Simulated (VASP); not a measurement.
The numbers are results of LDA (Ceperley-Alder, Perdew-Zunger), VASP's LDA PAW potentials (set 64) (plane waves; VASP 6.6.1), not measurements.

VASP ran on this input.

File POSCAR:
```
Mg2Ge
1
    0.0000000000     3.1327209259     3.1327209259
    3.1327209259     0.0000000000     3.1327209259
    3.1327209259     3.1327209259     0.0000000000
Mg Ge
2 1
Direct
  0.7500000000   0.7500000000   0.7500000000
  0.2500000000   0.2500000000   0.2500000000
  0.0000000000   0.0000000000   0.0000000000
```

### KPOINTS
```
Automatic mesh
0
Gamma
7 7 7
0 0 0
```

INCAR:
```
SYSTEM = Mg2Ge
PREC = Accurate; ENCUT = 400; LREAL = .False.
LASPH = .True.
EDIFF = 1E-7; NELM = 100; ALGO = Normal
LMAXMIX = 4
ISMEAR = -5
ISIF = 2
LWAVE = .False.; LCHARG = .True.; LORBIT = 11
NEDOS = 601
```

POTCAR, in this order: Mg Ge_d (LDA.64 set). Program: vasp_std.

Output of the run:

OSZICAR:
```
       N       E                     dE             d eps       ncg     rms          rms(c)
DAV:   1     0.720578451503E+02    0.72058E+02   -0.80908E+03   545   0.204E+03
DAV:   2    -0.136106142267E+01   -0.73419E+02   -0.71627E+02   545   0.375E+02
DAV:   3    -0.102204865018E+02   -0.88594E+01   -0.88370E+01   650   0.923E+01
DAV:   4    -0.104606664432E+02   -0.24018E+00   -0.24011E+00   590   0.164E+01
DAV:   5    -0.104656272047E+02   -0.49608E-02   -0.49606E-02   635   0.254E+00    0.347E+00
DAV:   6    -0.998964743280E+01    0.47598E+00   -0.65670E-01   645   0.450E+00    0.178E+00
DAV:   7    -0.988756589314E+01    0.10208E+00   -0.29932E-01   635   0.372E+00    0.535E-01
DAV:   8    -0.988450149922E+01    0.30644E-02   -0.15876E-02   635   0.217E+00    0.118E-01
DAV:   9    -0.988416614691E+01    0.33535E-03   -0.11590E-03   640   0.669E-01    0.229E-02
DAV:  10    -0.988416017293E+01    0.59740E-05   -0.53619E-05   615   0.736E-02    0.729E-03
DAV:  11    -0.988416147320E+01   -0.13003E-05   -0.55411E-06   640   0.307E-02    0.311E-03
DAV:  12    -0.988416109534E+01    0.37785E-06   -0.13701E-06   645   0.130E-02    0.549E-04
DAV:  13    -0.988416109913E+01   -0.37876E-08   -0.70136E-08   406   0.195E-03
   1 F= -.98841611E+01 E0= -.98841611E+01  d E =0.000000E+00
```

OUTCAR:
```
------------------------ aborting loop because EDIFF is reached ----------------------------------------
  FORCE on cell =-STRESS in cart. coord.  units (eV):
  Direction    XX          YY          ZZ          XY          YZ          ZX
  --------------------------------------------------------------------------------------
  Total        0.0116751      0.0116751      0.0116751      0.0000000      0.0000000     -0.0000000
  in kB        0.3042110      0.3042110      0.3042110      0.0000000      0.0000000     -0.0000000
  external PRESSURE =       0.3042110 kB  Pullay stress =       0.0000000 kB
  volume of cell :       61.49
      direct lattice vectors                 reciprocal lattice vectors
     0.000000000  3.132720926  3.132720926    -0.159605663  0.159605663  0.159605663
     3.132720926  0.000000000  3.132720926     0.159605663 -0.159605663  0.159605663
     3.132720926  3.132720926  0.000000000     0.159605663  0.159605663 -0.159605663
  FREE ENERGIE OF THE ION-ELECTRON SYSTEM (eV)
  ---------------------------------------------------
  free  energy   TOTEN  =        -9.8841610991 eV

  energy  without entropy=       -9.8841610991  energy(sigma->0) =       -9.88416110

 total charge

# of ion       s       p       d       tot
------------------------------------------
    1        0.192   0.154   0.027   0.372
    2        0.192   0.154   0.027   0.372
    3        1.126   1.432   9.963  12.521
--------------------------------------------------
tot          1.509   1.741  10.016  13.266
```
(Selected blocks of OUTCAR.)

The structure comes from a computed database's Mg2Ge entry (Fm-3m); how it stands against other phases isn't given here. It was relaxed first.
